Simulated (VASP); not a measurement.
Energy against volume of IrO$_{2}$ (rutile). Calculation: PW91 GGA, VASP's PBE PAW potentials (set 64) (plane waves; VASP). Run with 520 eV cut-off, 7×7×10 Γ-centred mesh, first-order Methfessel-Paxton smearing of 0.10 eV, potentials Ir O.

Shape and ions are relaxed at each volume.

```
V (Å³/atom)  E (eV/atom)
-----------  -----------
10.338          -7.04407
10.668          -7.07257
10.998          -7.08165
11.328          -7.07440
```

Fit these four points and predict the energy of the run at 11.658 Å³/atom.

A cubic in V^(−2/3), the third-order Birch-Murnaghan form, passes through the four points with V0 = 11.01 Å³/atom and B0 = 263 GPa, and gives -7.0534 eV/atom there. The run gave -7.0534 eV/atom, -0.0 meV/atom from the fit; all five points give B0 = 263 GPa.

The compound is IrO2 in the rutile structure. It was relaxed first.
